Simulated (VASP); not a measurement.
All values below come from PBEsol GGA, VASP's PBE PAW potentials (set 64) (plane waves; VASP).

Input for VASP

KPOINTS:
```
k-points along high-symmetry lines
15
Line-mode
Reciprocal
  0.000000   0.000000   0.000000 ! GAMMA
  0.500000   0.000000   0.500000 ! X

  0.500000   0.000000   0.500000 ! X
  0.625000   0.250000   0.625000 ! U

  0.375000   0.375000   0.750000 ! K
  0.000000   0.000000   0.000000 ! GAMMA

  0.000000   0.000000   0.000000 ! GAMMA
  0.500000   0.500000   0.500000 ! L

  0.500000   0.500000   0.500000 ! L
  0.500000   0.250000   0.750000 ! W

  0.500000   0.250000   0.750000 ! W
  0.500000   0.000000   0.500000 ! X
```

POSCAR:
```
Mg2Ge
1.0
  0.0000000000   3.1778672954   3.1778672954
  3.1778672954   0.0000000000   3.1778672954
  3.1778672954   3.1778672954   0.0000000000
Mg Ge
2 1
Cart
  1.5889336477   1.5889336477   1.5889336477
  4.7668009431   4.7668009431   4.7668009431
  0.0000000000   0.0000000000   0.0000000000
```

### INCAR
```
SYSTEM=Mg2Ge
PREC=Accurate; ENCUT=400; LREAL=.FALSE.
LASPH=.TRUE.; ICHARG=11
EDIFF=1E-7; NELM=100; ALGO=Normal
LMAXMIX=4
ISMEAR=0; SIGMA=0.05
GGA=PS
LWAVE=.FALSE.; LCHARG=.FALSE.; LORBIT=11
```

POTCAR, in this order: Mg Ge_d (PBE.64 set). Program: vasp_std. Read from the step before: CHGCAR.

The run wrote:

### OSZICAR
```
       N       E                     dE             d eps       ncg     rms          rms(c)
DAV:   1     0.710069311625E+02    0.71007E+02   -0.78842E+03  2420   0.196E+03
DAV:   2     0.462686148870E+00   -0.70544E+02   -0.68102E+02  2450   0.366E+02
DAV:   3    -0.776671504417E+01   -0.82294E+01   -0.80045E+01  2915   0.896E+01
DAV:   4    -0.798364859461E+01   -0.21693E+00   -0.21652E+00  2775   0.156E+01
DAV:   5    -0.798863335314E+01   -0.49848E-02   -0.49845E-02  2966   0.244E+00
DAV:   6    -0.798881077237E+01   -0.17742E-03   -0.17742E-03  2830   0.385E-01
DAV:   7    -0.798882177705E+01   -0.11005E-04   -0.11004E-04  3257   0.902E-02
DAV:   8    -0.798882204930E+01   -0.27225E-06   -0.27228E-06  2702   0.114E-02
DAV:   9    -0.798882206412E+01   -0.14825E-07   -0.14592E-07  2149   0.253E-03
   1 F= -.79888221E+01 E0= -.79875199E+01  d E =-.260438E-02
```

**OUTCAR**
```
 val. band max:        3.5225756533   @ k =   0.0000   0.0000   0.0000

 cond. band min:       3.5958410470   @ k =   0.5000   0.0000   0.5000



 k-point     1 :       0.0000    0.0000    0.0000
  band No.  band energies     occupation
      1     -20.0988      2.00000
      2     -20.0988      2.00000
      3     -20.0988      2.00000
      4     -20.0797      2.00000
      5     -20.0797      2.00000
      6      -6.2886      2.00000
      7       3.5226      1.82623
      8       3.5226      1.82612
      9       3.5226      1.82612
     10       4.5809      0.00000
     11       6.3713      0.00000
     12       6.3713      0.00000
     13       6.3713      0.00000

 k-point     2 :       0.0357    0.0000    0.0357
  band No.  band energies     occupation
      1     -20.0988      2.00000
      2     -20.0987      2.00000
      3     -20.0987      2.00000
      4     -20.0797      2.00000
      5     -20.0796      2.00000
      6      -6.2741      2.00000
      7       3.3173      2.00000
      8       3.4683      1.99621
      9       3.4683      1.99621
     10       4.7979      0.00000
     11       6.3132      0.00000
     12       6.4486      0.00000
     13       6.4486      0.00000

 k-point     3 :       0.0714    0.0000    0.0714
  band No.  band energies     occupation
      1     -20.0988      2.00000
      2     -20.0986      2.00000
      3     -20.0986      2.00000
      4     -20.0797      2.00000
      5     -20.0796      2.00000
      6      -6.2308      2.00000
      7       2.9159      2.00000
      8       3.3221      2.00000
      9       3.3221      2.00000
     10       5.2275      0.00000
     11       6.1554      0.00000
     12       6.6631      0.00000
     13       6.6631      0.00000

 k-point     4 :       0.1071    0.0000    0.1071
  band No.  band energies     occupation
      1     -20.0988      2.00000
      2     -20.0984      2.00000
      3     -20.0984      2.00000
      4     -20.0796      2.00000
...
```

The density is held fixed in this step, so its total energy and stress have no physical meaning.

The compound is Mg2Ge in the antifluorite structure. It was relaxed first.
